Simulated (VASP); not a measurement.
PbSe (relaxed from the rock salt structure, space group Fm-3m) relaxed at rising pressure, in one space group throughout; other phases were not tried. The pressures are those reached. These are PBEsol GGA, VASP's PBE PAW potentials (set 64) (plane waves; VASP 6.6.1) values and carry that method's errors.

| P (GPa) | V (Å³/atom) | k-mesh |
|---|---|---|
| 0.07 | 28.366 | 8×8×8 |
| 4.94 | 26.227 | 8×8×8 |
| 9.93 | 24.723 | 8×8×8 |
| 19.94 | 22.630 | 8×8×8 |
| 29.93 | 21.177 | 8×8×8 |

The rows above share one k-mesh; the run at 45.02 GPa used 9×9×9.

**Question.** Fit an equation of state and predict the volume at 45.02 GPa.

**Answer.** Least squares on the third-order Birch-Murnaghan form, P = (3B0/2)(y⁷ − y⁵)[1 + (3/4)(B′ − 4)(y² − 1)] with y = (V0/V)^(1/3), gives V0 = 28.391 Å³/atom, B0 = 53 GPa and B′ = 4.5, and so 19.616 Å³/atom. The run gave 19.560 Å³/atom, -0.3 % from the fit.

Pressures at which the relaxation failed are left out.

Rock salt (Fm-3m) is PbSe's known phase at ambient pressure. Under pressure real PbSe changes to other structures, so the high-pressure values are for rock salt held beyond its range of stability.
